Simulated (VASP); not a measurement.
Calculation: PBE GGA with D3 dispersion (Becke-Johnson damping), VASP's PBE PAW potentials (set 64) (plane waves; VASP).

A VASP calculation is set up with these files.

File KPOINTS:
```
k-points along high-symmetry lines
10
Line-mode
Reciprocal
  0.000000   0.000000   0.000000 ! GAMMA
 -0.000000   0.500000   0.000000 ! M

 -0.000000   0.500000   0.000000 ! M
 -0.333333   0.666667   0.000000 ! K

 -0.333333   0.666667   0.000000 ! K
  0.000000   0.000000   0.000000 ! GAMMA

  0.000000   0.000000   0.000000 ! GAMMA
  0.000000   0.000000   0.500000 ! A

  0.000000   0.000000   0.500000 ! A
 -0.000000   0.500000   0.500000 ! L

 -0.000000   0.500000   0.500000 ! L
 -0.333333   0.666667   0.500000 ! H

 -0.333333   0.666667   0.500000 ! H
  0.000000   0.000000   0.500000 ! A

 -0.000000   0.500000   0.500000 ! L
 -0.000000   0.500000   0.000000 ! M

 -0.333333   0.666667   0.500000 ! H
 -0.333333   0.666667   0.000000 ! K
```

**INCAR**
```
# general
SYSTEM  = MnSb
PREC    = Accurate
ENCUT   = 520
LREAL   = .FALSE.
LASPH   = .TRUE.
ICHARG  = 11

# electronic loop
EDIFF   = 1E-7
NELM    = 100
ALGO    = Normal
LMAXMIX = 4

# smearing
ISMEAR  = 0
SIGMA   = 0.05

# functional
GGA     = PE
IVDW    = 12

# spin
ISPIN   = 2
MAGMOM  = 2*2.9 2*-0.1

# output
LWAVE   = .FALSE.
LCHARG  = .FALSE.
LORBIT  = 11
```

File POSCAR:
```
MnSb
10.9476770
  0.1829533922  -0.3168845775   0.0000000000
  0.1829533922   0.3168845775   0.0000000000
  0.0000000000   0.0000000000   0.5000000166
Mn Sb
2 2
Cart
  0.0000000000   0.0000000000   0.2500000083
  0.0000000000   0.0000000000   0.0000000000
  0.1829533922   0.1056284038   0.1250000042
  0.1829533922  -0.1056284038   0.3750000125
```

POTCAR, in this order: Mn_pv Sb (PBE.64 set). Program: vasp_std. Read from the step before: CHGCAR.

The run wrote:

**OSZICAR**
```
       N       E                     dE             d eps       ncg     rms          rms(c)
DAV:   1     0.309305833976E+03    0.30931E+03   -0.19579E+04 10176   0.147E+03
DAV:   2    -0.109586316324E+02   -0.32026E+03   -0.31009E+03  9456   0.400E+02
DAV:   3    -0.255247234643E+02   -0.14566E+02   -0.14029E+02 10627   0.953E+01
DAV:   4    -0.258240075065E+02   -0.29928E+00   -0.29845E+00  9741   0.132E+01
DAV:   5    -0.258312444890E+02   -0.72370E-02   -0.72365E-02 10287   0.229E+00
DAV:   6    -0.258315981183E+02   -0.35363E-03   -0.35363E-03 10497   0.452E-01
DAV:   7    -0.258316139226E+02   -0.15804E-04   -0.15805E-04 11144   0.791E-02
DAV:   8    -0.258316141136E+02   -0.19102E-06   -0.19240E-06 10351   0.860E-03
DAV:   9    -0.258316141164E+02   -0.27967E-08   -0.25318E-08  6070   0.129E-03
   1 F= -.27593860E+02 E0= -.27590798E+02  d E =-.612246E-02  mag=     5.8682
```

**OUTCAR**
```



 magnetization (x)

# of ion       s       p       d       tot
------------------------------------------
    1        0.035   0.025   2.862   2.922
    2        0.035   0.025   2.862   2.922
    3        0.010  -0.115   0.005  -0.100
    4        0.010  -0.115   0.005  -0.100
--------------------------------------------------
tot          0.090  -0.182   5.734   5.643
```
(Selected blocks of OUTCAR.)

File OUTCAR:
```
 val. band max:        9.2688595842   @ k =   0.0000   0.0000   0.0556

 cond. band min:       9.2731151522   @ k =  -0.0370   0.0741   0.0000



 spin component 1

 k-point     1 :       0.0000    0.0000    0.0000
  band No.  band energies     occupation
      1     -40.5273      1.00000
      2     -40.5273      1.00000
      3     -40.5128      1.00000
      4     -40.5127      1.00000
      5     -40.2551      1.00000
      6     -40.1091      1.00000
      7      -3.1900      1.00000
      8       0.5182      1.00000
      9       3.0090      1.00000
     10       5.0108      1.00000
     11       5.0108      1.00000
     12       5.8759      1.00000
     13       6.2333      1.00000
     14       6.2333      1.00000
     15       6.6485      1.00000
     16       6.6485      1.00000
     17       7.6368      1.00000
     18       7.6368      1.00000
     19       9.2907      0.29138
     20       9.7705      0.00000
     21       9.7705      0.00000
     22      11.9503      0.00000
     23      11.9503      0.00000
     24      12.3239      0.00000
     25      12.3449      0.00000

 k-point     2 :       0.0000    0.0556    0.0000
  band No.  band energies     occupation
      1     -40.5274      1.00000
      2     -40.5273      1.00000
      3     -40.5128      1.00000
      4     -40.5128      1.00000
      5     -40.2551      1.00000
      6     -40.1091      1.00000
      7      -3.1531      1.00000
      8       0.5147      1.00000
      9       3.0516      1.00000
     10       5.0119      1.00000
     11       5.0229      1.00000
     12       5.8668      1.00000
     13       6.2096      1.00000
     14       6.2174      1.00000
     15       6.6226      1.00000
     16       6.6582      1.00000
     17       7.6294      1.00000
     18       7.6366      1.00000
     19       9.2776      0.42994
     20       9.4808      0.00000
     21       9.6509      0.00000
     22      11.5439      0.00000
...
```

The density is held fixed in this step, so its total energy and stress have no physical meaning. Unless said otherwise, spin-orbit coupling is left out, though it shifts the bands of the heavy elements here.

The compound is MnSb in the NiAs type structure. It was relaxed first, which changed the volume by -11 %.
